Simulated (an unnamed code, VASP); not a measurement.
# Cross-check of ZrAl27 (S9(221) boundary in fcc Al with Zr (substitutional)) between VASP and the unnamed code, part 2 of 3

Aim: how closely do two programs agree when they are given the same cell, functional and k mesh? Of the first pair: The structure shown is the start of the unnamed-code relaxation below; VASP solves that cell, so the two are compared at the walk's first step.

VASP 6.6.1 and the unnamed code.

So far: The structure; the unnamed code: relaxation, PBE.

## 3. VASP: single point, PBE, start cell, pair 1

Level of this step: PBE; plane waves and PAW (Al, Zr_sv) (VASP).

The same cell, functional, mesh and smearing now go to VASP, with its own data sets.

Lines of VASP's logs that name or quote its potential files are left out.

INCAR

```
SYSTEM = ZrAl27
PREC = Accurate
ENCUT = 400
EDIFF = 1E-06
NELM = 120
ISMEAR = -1
SIGMA = 0.1
LREAL = .FALSE.
ALGO = Normal
GGA = PE
NBANDS = 68
LASPH = .TRUE.
LORBIT = 11
LWAVE = .FALSE.
LCHARG = .FALSE.
ISIF = 2
GGA_COMPAT = .FALSE.
KPAR = 4
```

POSCAR

```
ZrAl27
1.0
    2.8623470370      0.0000000000      0.0000000000
    0.0000000000      8.5870411111      0.0000000000
    0.0000000000      0.0000000000     29.8905266676
Al Zr
27 1
Direct
    0.0000000000      0.6666666580      0.1672770793
    0.5000000000      0.9444444128      0.1898481771
    0.0000000000      0.2222221805      0.2124192414
    0.5000000000      0.5000000518      0.2349903392
    0.0000000000      0.7777778065      0.2575614370
    0.5000000000      0.0555555742      0.2801325013
    0.0000000000      0.3333333290      0.3027035991
    0.5000000000      0.6111110838      0.3252746968
    0.0000000000      0.8888888386      0.3478457612
    0.5000000000      0.1666667227      0.3704168589
    0.0000000000      0.4444444775      0.3929879567
    0.5000000000      0.7222222323      0.4155590210
    0.0000000000      0.4444444775      0.4832722809
    0.5000000000      0.1666667227      0.5058433787
    0.0000000000      0.8888888386      0.5284144765
    0.5000000000      0.6111110838      0.5509855408
    0.0000000000      0.3333333290      0.5735566386
    0.5000000000      0.0555555742      0.5961277363
    0.0000000000      0.7777778065      0.6186988006
    0.5000000000      0.5000000518      0.6412698984
    0.0000000000      0.2222221805      0.6638409962
    0.5000000000      0.9444444128      0.6864120605
    0.0000000000      0.6666666580      0.7089831583
    0.5000000000      0.3888889033      0.7315542561
    0.0000000000      0.1111111485      0.7541253204
    0.5000000000      0.8333333808      0.7766964182
    0.0000000000      0.5555555095      0.7992675159
    0.0000000000      0.0000000000      0.4381301188
```

KPOINTS

```
Automatic mesh
0
Gamma
8 3 1
0 0 0
```

PAW data sets: Al and Zr_sv (PBE family, release 64).

Launch:

```
> mpirun -np 4 vasp_std
```

Numbers of over 12 decimals in the logs are rounded to 6 here.

The log of the run:

```text
[banner, memory and clock lines left out]
running    4 mpi-ranks, on    1 nodes
 distrk:  each k-point on    1 cores,    4 groups
 distr:  one band on    1 cores,    1 groups

 POSCAR found type information on POSCAR AlZr
 POSCAR found :  2 types and      28 ions
|                                                                             |
|               ----> ADVICE to this user running VASP <----                  |
|                                                                             |
|     You have a (more or less) 'large supercell' and for larger cells it     |
|     might be more efficient to use real-space projection operators.         |
|     Therefore, try LREAL= Auto in the INCAR file.                           |
|     Mind: For very accurate calculation, you might also keep the            |
|     reciprocal projection scheme (i.e. LREAL=.FALSE.).                      |
|                                                                             |

 LDA part: xc-table for (Slater+PW92), standard interpolation
 POSCAR, INCAR and KPOINTS ok, starting setup
 FFT: planning ... GRIDC
 FFT: planning ... GRID_SOFT
 FFT: planning ... GRID
 WAVECAR not read
 entering main loop
       N       E                     dE             d eps       ncg     rms          rms(c)
DAV:   1     0.223453882838E+03    0.22345E+03   -0.28884E+04  1496   0.864E+02
DAV:   2    -0.832535924695E+02   -0.30671E+03   -0.28889E+03  1624   0.165E+02
DAV:   3    -0.107782084882E+03   -0.24528E+02   -0.23572E+02  2088   0.371E+01
DAV:   4    -0.109996918248E+03   -0.22148E+01   -0.21932E+01  2408   0.954E+00
DAV:   5    -0.110103172814E+03   -0.10625E+00   -0.10614E+00  2040   0.210E+00    0.159E+01
DAV:   6    -0.116657693050E+03   -0.65545E+01   -0.26723E+01  1836   0.187E+01    0.974E+00
DAV:   7    -0.114230807906E+03    0.24269E+01   -0.56452E+01  2020   0.280E+01    0.134E+01
DAV:   8    -0.117015383416E+03   -0.27846E+01   -0.64873E+01  1708   0.219E+01    0.802E+00
DAV:   9    -0.108138749212E+03    0.88766E+01   -0.50911E+01  1784   0.177E+01    0.349E+00
DAV:  10    -0.106560959099E+03    0.15778E+01   -0.92805E+00  1680   0.653E+00    0.142E+00
DAV:  11    -0.106504548569E+03    0.56411E-01   -0.79246E-01  1776   0.243E+00    0.105E+00
DAV:  12    -0.106466312312E+03    0.38236E-01   -0.10641E-01  1696   0.970E-01    0.630E-01
DAV:  13    -0.106448370098E+03    0.17942E-01   -0.36779E-02  1840   0.542E-01    0.402E-01
DAV:  14    -0.106443420478E+03    0.49496E-02   -0.11591E-02  1792   0.314E-01    0.251E-01
[...]
DAV:  20    -0.106437453805E+03   -0.87399E-03   -0.15472E-04  1616   0.298E-02    0.128E-02
DAV:  21    -0.106437834229E+03   -0.38042E-03   -0.35956E-05  1608   0.132E-02    0.849E-03
DAV:  22    -0.106438123876E+03   -0.28965E-03   -0.14480E-05  1536   0.904E-03    0.966E-03
DAV:  23    -0.106438154227E+03   -0.30351E-04   -0.27793E-06  1328   0.470E-03    0.524E-03
DAV:  24    -0.106438184208E+03   -0.29981E-04   -0.29417E-06  1216   0.370E-03    0.199E-03
DAV:  25    -0.106438189487E+03   -0.52790E-05   -0.38924E-07  1048   0.177E-03    0.152E-03
DAV:  26    -0.106438192528E+03   -0.30408E-05   -0.47251E-07  1032   0.136E-03    0.634E-04
DAV:  27    -0.106438192611E+03   -0.83095E-07   -0.78232E-08   976   0.763E-04
   1 F= -.10643819E+03 E0= -.10622517E+03  d E =-.426043E+00
```

From OUTCAR (step 3):

```text
ion  position               nearest neighbor table
   1  0.000  0.667  0.167-   4 2.86   4 2.86   2 2.86   2 2.86   5 2.86
   2  0.500  0.944  0.190-   6 2.86   5 2.86   5 2.86   3 2.86   3 2.86   1 2.86   1 2.86
   3  0.000  0.222  0.212-   6 2.86   6 2.86   2 2.86   2 2.86   7 2.86   4 2.86   4 2.86
   4  0.500  0.500  0.235-   1 2.86   1 2.86   5 2.86   5 2.86   8 2.86   7 2.86   7 2.86   3 2.86
                             3 2.86
   5  0.000  0.778  0.258-   9 2.86   2 2.86   2 2.86   6 2.86   6 2.86   4 2.86   4 2.86   8 2.86
                             8 2.86   1 2.86
   6  0.500  0.056  0.280-   2 2.86   3 2.86   3 2.86   5 2.86   5 2.86   7 2.86   7 2.86   9 2.86
                             9 2.86  10 2.86
   7  0.000  0.333  0.303-  10 2.86  10 2.86   8 2.86   8 2.86   6 2.86   6 2.86   4 2.86   4 2.86
                            11 2.86   3 2.86
   8  0.500  0.611  0.325-  12 2.86   9 2.86   9 2.86  11 2.86  11 2.86   7 2.86   7 2.86   4 2.86
                             5 2.86   5 2.86
   9  0.000  0.889  0.348-   5 2.86   8 2.86   8 2.86  12 2.86  12 2.86   6 2.86   6 2.86  28 2.86
                            10 2.86  10 2.86
  10  0.500  0.167  0.370-   7 2.86   7 2.86  11 2.86  11 2.86  28 2.86  28 2.86   6 2.86   9 2.86
                             9 2.86
  11  0.000  0.444  0.393-  13 2.70  12 2.86  12 2.86   8 2.86   8 2.86  10 2.86  10 2.86   7 2.86

  LATTYP: Found a simple orthorhombic cell.
 ALAT       =     2.8623470370
 B/A-ratio  =     3.0000000000
 C/A-ratio  =    10.4426634092

 Subroutine GETGRP returns: Found  2 space group operations
 (whereof  2 operations were pure point group operations)

The static configuration has the point symmetry C_1h.

 Found     10 irreducible k-points:

   k-points           NKPTS =     10   k-points in BZ     NKDIM =     10   number of bands    NBANDS=     68

   dimension x,y,z NGX =    20 NGY =   56 NGZ =  196
   dimension x,y,z NGXF=    40 NGYF=  112 NGZF=  392

   ENCUT  =  400.0 eV  29.40 Ry    5.42 a.u.   4.67 14.00 48.74*2*pi/ulx,y,z

   NELECT =      93.0000    total number of electrons

 k-points in reciprocal lattice and weights: Automatic mesh
   0.00000000  0.00000000  0.00000000       0.042
   0.12500000  0.00000000  0.00000000       0.083
   0.25000000  0.00000000  0.00000000       0.083
   0.37500000  0.00000000  0.00000000       0.083
   0.50000000  0.00000000  0.00000000       0.042
   0.00000000  0.33333333  0.00000000       0.083
   0.12500000  0.33333333  0.00000000       0.167
   0.25000000  0.33333333  0.00000000       0.167
   0.37500000  0.33333333  0.00000000       0.167
   0.50000000  0.33333333  0.00000000       0.083

 average (electrostatic) potential at core
       1 -77.0221       2 -77.0523       3 -76.9964       4 -76.9425       5 -76.8876
       6 -76.8964       7 -76.9310       8 -76.8371       9 -76.7456      10 -76.6059
      11 -76.8628      12 -76.7569      13 -76.9041      14 -76.6170      15 -76.8111
      16 -76.9053      17 -76.9093      18 -76.8852      19 -76.8956      20 -76.8772
      21 -76.9115      22 -76.9171      23 -76.8985      24 -76.9668      25 -77.0137
      26 -77.0217      27 -77.0628      28 -79.4195

 E-fermi :   3.6769

 k-point     1 :       0.0000    0.0000    0.0000
  band No.  band energies     occupation
    ...
     43       2.9508      1.99860
     44       3.0439      1.99644
     45       3.1855      1.98541
     46       3.5214      1.65117
     47       3.7166      0.80381
     48       3.7981      0.45855
     49       4.1967      0.01099
     50       4.4401      0.00097
     51       4.6955      0.00008
     52       4.7517      0.00004
    ...

 k-point     2 :       0.1250    0.0000    0.0000
  band No.  band energies     occupation
    ...
     42       2.9137      1.99903
     43       3.2246      1.97851
     44       3.2564      1.97059
     45       3.4367      1.83397
     46       3.7527      0.63818
     47       3.9546      0.11710
     48       4.0286      0.05765
     49       4.3574      0.00221
     50       4.6180      0.00016
     51       4.8765      0.00001
    ...

 k-point     3 :       0.2500    0.0000    0.0000
  band No.  band energies     occupation
    ...
     41       3.0309      1.99687
     42       3.0973      1.99394
     43       3.2558      1.97075
     44       3.5433      1.58366
     45       3.6937      0.91576
     46       3.9189      0.16320
     47       3.9715      0.09983
     48       4.0294      0.05719
     49       4.2308      0.00782
     50       4.4078      0.00134
    ...

  Total        0.1805616     -6.0688906     -0.8516344      0.0000000      1.1151548      0.0000000
  in kB        0.3937645    -13.2348948     -1.8572244      0.0000000      2.4319035      0.0000000
  external PRESSURE =      -4.8994516 kB  Pullay stress =       0.0000000 kB

  energy-cutoff  :      400.00
  volume of cell :      734.68
      direct lattice vectors                 reciprocal lattice vectors
     2.862347037  0.000000000  0.000000000     0.349363647  0.000000000  0.000000000
     0.000000000  8.587041111  0.000000000     0.000000000  0.116454549  0.000000000
     0.000000000  0.000000000 29.890526668     0.000000000  0.000000000  0.033455416

 POSITION                                       TOTAL-FORCE (eV/Angst)
 -----------------------------------------------------------------------------------
      0.00000      5.72469      5.00000         0.000000      0.075979      0.107003
      1.43117      8.10998      5.67466         0.000000     -0.061138      0.059766
      0.00000      1.90823      6.34932         0.000000      0.016408      0.108571
      1.43117      4.29352      7.02399         0.000000     -0.120895     -0.128642
      0.00000      6.67881      7.69865         0.000000     -0.078250      0.089853
      1.43117      0.47706      8.37331         0.000000     -0.050672      0.066337
      0.00000      2.86235      9.04797         0.000000      0.082279      0.066345
      1.43117      5.24764      9.72263         0.000000      0.047989     -0.136638
      0.00000      7.63293     10.39729         0.000000     -0.151808     -0.395443
      1.43117      1.43117     11.07195         0.000000      0.345161     -0.340549
      0.00000      3.81646     11.74662         0.000000     -0.015859     -0.074019
      1.43117      6.20175     12.42128         0.000000     -0.480618      0.172965
      0.00000      3.81646     14.44526         0.000000      0.138861      0.077816
      1.43117      1.43117     15.11993         0.000000      0.335630      0.283790
      0.00000      7.63293     15.79459         0.000000     -0.377978      0.177668
      1.43117      5.24764     16.46925         0.000000      0.031234     -0.199576
      0.00000      2.86235     17.14391         0.000000      0.037776      0.092340
      1.43117      0.47706     17.81857         0.000000      0.085873      0.112368
      0.00000      6.67881     18.49323         0.000000     -0.006416      0.121401
      1.43117      4.29352     19.16789         0.000000      0.003191     -0.028679
      0.00000      1.90823     19.84256         0.000000      0.006117     -0.166690
      1.43117      8.10998     20.51722         0.000000     -0.135279     -0.110141
      0.00000      5.72469     21.19188         0.000000      0.025270     -0.097809
      1.43117      3.33941     21.86654         0.000000     -0.162361      0.248386
      0.00000      0.95412     22.54120         0.000000      0.008462      0.005236
      1.43117      7.15587     23.21587         0.000000      0.040613      0.032705
      0.00000      4.77058     23.89053         0.000000      0.150356     -0.214426
      0.00000      0.00000     13.09594         0.000000      0.210075      0.070063
 -----------------------------------------------------------------------------------
    total drift:                                0.000000      0.000188      0.000074

  FREE ENERGIE OF THE ION-ELECTRON SYSTEM (eV)
  ---------------------------------------------------
  free  energy   TOTEN  =      -106.4381926106 eV

  energy  without entropy=     -106.0121494413  energy(sigma->0) =     -106.22517103

 total charge
# of ion       s       p       d       tot
------------------------------------------
    1        0.475   0.283   0.000   0.758
    2        0.454   0.306   0.000   0.760
    3        0.456   0.306   0.000   0.762
    4        0.436   0.327   0.000   0.762
    5        0.430   0.341   0.000   0.771
    6        0.424   0.347   0.000   0.771
    7        0.429   0.336   0.000   0.765
    8        0.429   0.340   0.000   0.769
    9        0.441   0.341   0.000   0.782
   10        0.440   0.355   0.000   0.795
   11        0.440   0.332   0.000   0.772
   12        0.447   0.329   0.000   0.776
   13        0.448   0.314   0.000   0.762
   14        0.439   0.355   0.000   0.794
   15        0.453   0.322   0.000   0.775
   16        0.436   0.327   0.000   0.763
   17        0.431   0.337   0.000   0.768
   18        0.426   0.345   0.000   0.771
   19        0.434   0.334   0.000   0.769
   20        0.430   0.337   0.000   0.767
   21        0.428   0.338   0.000   0.766
   22        0.428   0.341   0.000   0.769
   23        0.429   0.342   0.000   0.771
   24        0.435   0.326   0.000   0.761
   25        0.455   0.306   0.000   0.761
   26        0.450   0.310   0.000   0.760
   27        0.477   0.280   0.000   0.758
   28        2.209   5.966   1.831  10.005
--------------------------------------------------
tot         14.108  14.823   1.831  30.762

[... 3 further parts left out ...]
```

## 4. Differences

Known differences besides the potentials themselves: the cutoff is 420 eV in the unnamed code and 400 eV in VASP. Total energies have different zeros and are not compared.

Forces on 7 of the 28 atoms, those with the largest forces and the largest differences (eV/Å; atoms numbered as in POSCAR):

```csv
atom,"unnamed code x, y, z","VASP x, y, z"
Al9,"0.000, -0.151, -0.392","0.000, -0.152, -0.395"
Al10,"0.000, 0.342, -0.337","0.000, 0.345, -0.341"
Al12,"0.000, -0.477, 0.175","0.000, -0.481, 0.173"
Al14,"0.000, 0.333, 0.280","0.000, 0.336, 0.284"
Al15,"0.000, -0.376, 0.174","0.000, -0.378, 0.178"
Al24,"0.000, -0.162, 0.248","0.000, -0.162, 0.248"
Al27,"0.000, 0.150, -0.214","0.000, 0.150, -0.214"
```

The forces differ by 1.1 meV/Å r.m.s., which is 0.8 % of the r.m.s. force of 0.136 eV/Å (both taken over all components).

## 5. The unnamed code: relaxation, PBE

This run makes the geometry at which the two programs are then compared.

The structure compared here is the end of the unnamed-code relaxation.

This is the run of step 2 again, met here at its other cell.

(Continued in part 3 of 3.)

[Lines on the potential files, build, host, timing and source positions are cut from VASP's logs without a mark.]

[Logs are printed without paths, hosts, clocks, repeated set-up lines and the standing remarks that a program may print on its own settings, such as how far it seeks lower states.]

[Hosts, paths, dates, database ids (printed as entryN), source tags and the programs' standing remarks are cut or masked in the printed files.]

[VASP runs that did not converge can be left out without a line of their own.]
